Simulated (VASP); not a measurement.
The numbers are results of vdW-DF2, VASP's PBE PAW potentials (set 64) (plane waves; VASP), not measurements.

VASP ran on this input.

**KPOINTS**
```
Automatic mesh
0
Gamma
6 6 6
0 0 0
```

### POSCAR
```
KBr
1
    0.0000000000     3.3000000000     3.3000000000
    3.3000000000     0.0000000000     3.3000000000
    3.3000000000     3.3000000000     0.0000000000
K Br
1 1
Direct
  0.0000000000   0.0000000000   0.0000000000
  0.5000000000   0.5000000000   0.5000000000
```

INCAR:
```
! general
SYSTEM  =KBr
PREC    =Accurate
ENCUT   =520
LREAL   =.FALSE.
LASPH   =.TRUE.

! electronic loop
EDIFF   =1E-6
NELM    =100
ALGO    =Normal
LMAXMIX =4

! smearing
ISMEAR  =0
SIGMA   =0.05

! functional
GGA     =ML
LUSE_VDW=.TRUE.
AGGAC   =0.0
ZAB_VDW =-1.8867

! ions
IBRION  =2
NSW     =60
ISIF    =3
EDIFFG  =-0.01

! output
LWAVE   =.FALSE.
LCHARG  =.FALSE.
```

POTCAR, in this order: K_sv Br (PBE.64 set). Program: vasp_std.

Output of the run:

**OUTCAR**
```
 ion  position               nearest neighbor table
   1  0.000  0.000  0.000-   2 3.30   2 3.30   2 3.30   2 3.30   2 3.30   2 3.30
   2  0.500  0.500  0.500-   1 3.30   1 3.30   1 3.30   1 3.30   1 3.30   1 3.30
  LATTYP: Found a face centered cubic cell.
 ALAT       =     6.6000000000
 Subroutine PRICEL returns:
 Original cell was already a primitive cell.
 Subroutine GETGRP returns: Found 48 space group operations
The static configuration has the point symmetry O_h .
The dynamic configuration has the point symmetry O_h .
 Subroutine INISYM returns: Found 48 space group operations
 Subroutine IBZKPT returns following result:
 Found     16 irreducible k-points:

 Following reciprocal coordinates:
            Coordinates               Weight
  0.000000  0.000000  0.000000      1.000000
  0.166667  0.000000  0.000000      8.000000
  0.333333  0.000000  0.000000      8.000000
  0.500000  0.000000  0.000000      4.000000
  0.166667  0.166667  0.000000      6.000000
  0.333333  0.166667  0.000000     24.000000
  0.500000  0.166667  0.000000     24.000000
 -0.333333  0.166667  0.000000     24.000000
 -0.166667  0.166667  0.000000     12.000000
  0.333333  0.333333  0.000000      6.000000
  0.500000  0.333333  0.000000     24.000000
 -0.333333  0.333333  0.000000     12.000000
  0.500000  0.500000  0.000000      3.000000
  0.500000  0.333333  0.166667     24.000000
 -0.333333  0.333333  0.166667     24.000000
 -0.333333  0.500000  0.166667     12.000000
   k-points           NKPTS =     16   k-points in BZ     NKDIM =     16   number of bands    NBANDS=     12
   number of dos      NEDOS =    301   number of ions     NIONS =      2
   total plane-waves  NPLWV =  46656
   dimension x,y,z NGX =    36 NGY =   36 NGZ =   36
   dimension x,y,z NGXF=    72 NGYF=   72 NGZF=   72
   ions per type =               1   1
   PREC   = accura    normal or accurate (medium, high low for compatibility)
   ISTART =      0    job   : 0-new  1-cont  2-samecut
   ICHARG =      2    charge: 1-file 2-atom 10-const
   ISPIN  =      1    spin polarized calculation?
   LNONCOLLINEAR =      F non collinear calculations
   LSORBIT =      F    spin-orbit coupling
   INIWAV =      1    electr: 0-lowe 1-rand  2-diag
   ENCUT  =  520.0 eV  38.22 Ry    6.18 a.u.   8.68  8.68  8.68*2*pi/ulx,y,z
   NELM   =    100;   NELMIN=  2; NELMDL= -5     # of ELM steps
   EDIFF  = 0.1E-05   stopping-criterion for ELM
   LREAL  =      F    real-space projection
   NLSPLINE    = F    spline interpolate recip. space projectors
   LMAXMIX     =    4 max onsite mixed and CHGCAR
   VOSKOWN=      0    Vosko Wilk Nusair interpolation
   EDIFFG = -.1E-01   stopping-criterion for IOM
   NSW    =     60    number of steps for IOM
   NBLOCK =      1;   KBLOCK =     60    inner block; outer block
   IBRION =      2    ionic relax: 0-MD 1-quasi-New 2-CG
   NFREE  =      1    steps in history (QN), initial steepest desc. (CG)
   ISIF   =      3    stress and relaxation
   ISYM   =      2    0-nonsym 1-usesym 2-fastsym
   TEIN   =    0.0    initial temperature
   TEBEG  =    0.0;   TEEND  =   0.0 temperature during run
   SMASS  =  -3.00    Nose mass-parameter (am)
   PSTRESS=    0.0 pullay stress
   NELECT =      16.0000    total number of electrons
   EFERMI =   0.00;   METHOD = LEGACY
   ISMEAR =     0;   SIGMA  =   0.05  broadening in eV -4-tet -1-fermi 0-gaus
   IALGO  =     38    algorithm
   LDIAG  =      T    sub-space diagonalisation (order eigenvalues)
   IMIX   =      4    mixing-type and parameters
     AMIX     =   0.40;   BMIX     =  1.00
     AMIX_MAG =   1.60;   BMIX_MAG =  1.00
     AMIN     =   0.10
   GGA     = ML    functional components
   VOSKOWN =     0    Vosko Wilk Nusair interpolation
   LHFCALC =     F    Hartree Fock is set to
...
```

File OSZICAR:
```
       N       E                     dE             d eps       ncg     rms          rms(c)
DAV:   1     0.108747560174E+03    0.10875E+03   -0.69700E+03   384   0.117E+03
DAV:   2     0.386699253179E+01   -0.10488E+03   -0.96536E+02   448   0.269E+02
DAV:   3    -0.272503358491E+01   -0.65920E+01   -0.65439E+01   492   0.625E+01
DAV:   4    -0.298126029128E+01   -0.25623E+00   -0.25597E+00   680   0.112E+01
DAV:   5    -0.298287569047E+01   -0.16154E-02   -0.16154E-02   480   0.933E-01    0.408E+00
DAV:   6    -0.276334950545E+01    0.21953E+00   -0.36894E-01   464   0.325E+00    0.288E+00
DAV:   7    -0.272571348735E+01    0.37636E-01   -0.13583E-01   472   0.244E+00    0.129E+00
DAV:   8    -0.272160813090E+01    0.41054E-02   -0.19063E-02   520   0.123E+00    0.102E-01
DAV:   9    -0.272156320722E+01    0.44924E-04   -0.61146E-04   552   0.183E-01    0.625E-02
DAV:  10    -0.272154567891E+01    0.17528E-04   -0.15703E-04   472   0.132E-01    0.126E-02
DAV:  11    -0.272154654009E+01   -0.86118E-06   -0.92363E-06   560   0.269E-02
   1 F= -.27215465E+01 E0= -.27215465E+01  d E =-.272155E+01
       N       E                     dE             d eps       ncg     rms          rms(c)
DAV:   1    -0.277584103499E+01   -0.54295E-01   -0.10916E+00   424   0.103E+01    0.162E+00
DAV:   2    -0.273534469425E+01    0.40496E-01   -0.10074E-01   512   0.285E+00    0.553E-01
DAV:   3    -0.272630040764E+01    0.90443E-02   -0.25665E-02   648   0.131E+00    0.512E-01
DAV:   4    -0.272630031459E+01    0.93051E-07   -0.91239E-04   728   0.177E-01    0.203E-01
DAV:   5    -0.272631851685E+01   -0.18202E-04   -0.10007E-03   712   0.193E-01    0.423E-02
DAV:   6    -0.272630689659E+01    0.11620E-04   -0.25526E-05   712   0.468E-02    0.158E-02
DAV:   7    -0.272630706558E+01   -0.16899E-06   -0.20183E-06   388   0.106E-02
   2 F= -.27263071E+01 E0= -.27263071E+01  d E =-.476053E-02
       N       E                     dE             d eps       ncg     rms          rms(c)
DAV:   1    -0.274561000344E+01   -0.19303E-01   -0.40175E-01   416   0.623E+00    0.960E-01
DAV:   2    -0.273060757263E+01    0.15002E-01   -0.37140E-02   504   0.173E+00    0.330E-01
DAV:   3    -0.272730618791E+01    0.33014E-02   -0.94726E-03   636   0.803E-01    0.303E-01
DAV:   4    -0.272730735444E+01   -0.11665E-05   -0.46122E-04   700   0.116E-01    0.116E-01
DAV:   5    -0.272731502313E+01   -0.76687E-05   -0.34100E-04   724   0.112E-01    0.246E-02
DAV:   6    -0.272731145927E+01    0.35639E-05   -0.89536E-06   704   0.274E-02    0.971E-03
DAV:   7    -0.272731156508E+01   -0.10581E-06   -0.59709E-07   356   0.653E-03
   3 F= -.27273116E+01 E0= -.27273116E+01  d E =-.576502E-02
       N       E                     dE             d eps       ncg     rms          rms(c)
DAV:   1    -0.272813583623E+01   -0.82438E-03   -0.17246E-02   420   0.129E+00    0.193E-01
DAV:   2    -0.272749260048E+01    0.64324E-03   -0.15925E-03   496   0.359E-01    0.677E-02
DAV:   3    -0.272735160018E+01    0.14100E-03   -0.41701E-04   620   0.168E-01    0.611E-02
DAV:   4    -0.272735020980E+01    0.13904E-05   -0.20695E-05   704   0.243E-02    0.230E-02
DAV:   5    -0.272734910437E+01    0.11054E-05   -0.13758E-05   728   0.226E-02    0.435E-03
DAV:   6    -0.272734921145E+01   -0.10707E-06   -0.21993E-07   288   0.539E-03
   4 F= -.27273492E+01 E0= -.27273492E+01  d E =-.580267E-02
```

**OUTCAR**
```
------------------------ aborting loop because EDIFF is reached ----------------------------------------
  FORCE on cell =-STRESS in cart. coord.  units (eV):
  Direction    XX          YY          ZZ          XY          YZ          ZX
  --------------------------------------------------------------------------------------
  Total        0.0013672      0.0013672      0.0013672      0.0000000      0.0000000     -0.0000000
  in kB        0.0293388      0.0293388      0.0293388      0.0000000      0.0000000     -0.0000000
  external PRESSURE =       0.0293388 kB  Pullay stress =       0.0000000 kB
  volume of cell :       74.66
      direct lattice vectors                 reciprocal lattice vectors
     0.000000000  3.342166115  3.342166115    -0.149603575  0.149603575  0.149603575
     3.342166115  0.000000000  3.342166115     0.149603575 -0.149603575  0.149603575
     3.342166115  3.342166115  0.000000000     0.149603575  0.149603575 -0.149603575
  FREE ENERGIE OF THE ION-ELECTRON SYSTEM (eV)
  ---------------------------------------------------
  free  energy   TOTEN  =        -2.7273492114 eV

  energy  without entropy=       -2.7273492114  energy(sigma->0) =       -2.72734921

 reached required accuracy - stopping structural energy minimisation
```
(Selected blocks of OUTCAR.)

File CONTCAR:
```
KBr
   1.00000000000000
     0.0000000000000000    3.3421661151201874    3.3421661151201874
     3.3421661151201874    0.0000000000000000    3.3421661151201874
     3.3421661151201874    3.3421661151201874    0.0000000000000000
  K               Br
     1     1
Direct
     1.0000000000000000    0.0000000000000000    1.0000000000000000
     0.5000000000000000    0.5000000000000000    0.5000000000000000
```

Energy and stress use the plane-wave basis of the starting cell.

The compound is KBr in the rock salt structure. This run relaxes it. Symmetry was kept, so distortions that lower it aren't found.
